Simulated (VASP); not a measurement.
VASP runs on HfO2 (space group Fm-3m) share one base input (PBE GGA, plane waves, VASP's PBE PAW potentials (set 64)) and change the settings named in each case.

**INCAR**
```
SYSTEM = HfO2
PREC = Accurate; ENCUT = 400; LREAL = .False.
LASPH = .True.
EDIFF = 1E-6; NELM = 100; ALGO = Normal
LMAXMIX = 6
ISMEAR = -1; SIGMA = 0.05
GGA = PE
ISIF = 2
LWAVE = .False.; LCHARG = .False.
```

**KPOINTS**
```
Automatic mesh
0
Gamma
9 9 9
0 0 0
```

**POSCAR**
```
HfO2
1
    0.0000000000     2.5490410000     2.5490410000
    2.5490410000     0.0000000000     2.5490410000
    2.5490410000     2.5490410000     0.0000000000
Hf O
1 2
Direct
  0.0000000000   0.0000000000   0.0000000000
  0.7500000000   0.7500000000   0.7500000000
  0.2500000000   0.2500000000   0.2500000000
```

POTCAR, in this order: Hf_pv O (PBE.64 set). Program: vasp_std.

| change | E(σ→0) (eV/atom) | pressure (GPa) |
|---|---|---|
| base run | -10.0927 | -9.74 |
| KPOINTS 1×1×1 Γ-centred mesh | -10.2144 | -35.12 |
| KPOINTS 2×2×2 Γ-centred mesh | -9.9319 | -5.16 |
| KPOINTS 3×3×3 Γ-centred mesh | -10.0930 | -9.42 |
| KPOINTS 4×4×4 Γ-centred mesh | -10.0926 | -9.73 |
| KPOINTS 5×5×5 Γ-centred mesh | -10.0923 | -9.79 |
| KPOINTS 6×6×6 Γ-centred mesh | -10.0935 | -9.66 |
| KPOINTS 8×8×8 Γ-centred mesh | -10.0925 | -9.76 |
| KPOINTS 11×11×11 Γ-centred mesh | -10.0932 | -9.70 |
| KPOINTS 12×12×12 Γ-centred mesh | -10.0931 | -9.71 |
| KPOINTS 15×15×15 Γ-centred mesh | -10.0930 | -9.72 |
| KPOINTS 18×18×18 Γ-centred mesh | -10.0930 | -9.72 |
| KPOINTS 22×22×22 Γ-centred mesh | -10.0930 | -9.72 |

Energies of different potentials or functionals have different zeros.  Unless said otherwise, spin-orbit coupling is left out, though it shifts the bands of the heavy elements here. At 400 eV the pressure can carry a Pulay error.

Left out are runs that ran out of time, are held back, or changed the cell or the kind of run, fixed moments of cells without a moment, rows past the twelfth, gaps on odd meshes, pressures of charged cells and columns that move by less than the noise.

The structure comes from a computed database's HfO2 entry; how it stands against other phases isn't given here. The cell was not relaxed at this level, its lattice was scaled by up to 2.5 %.
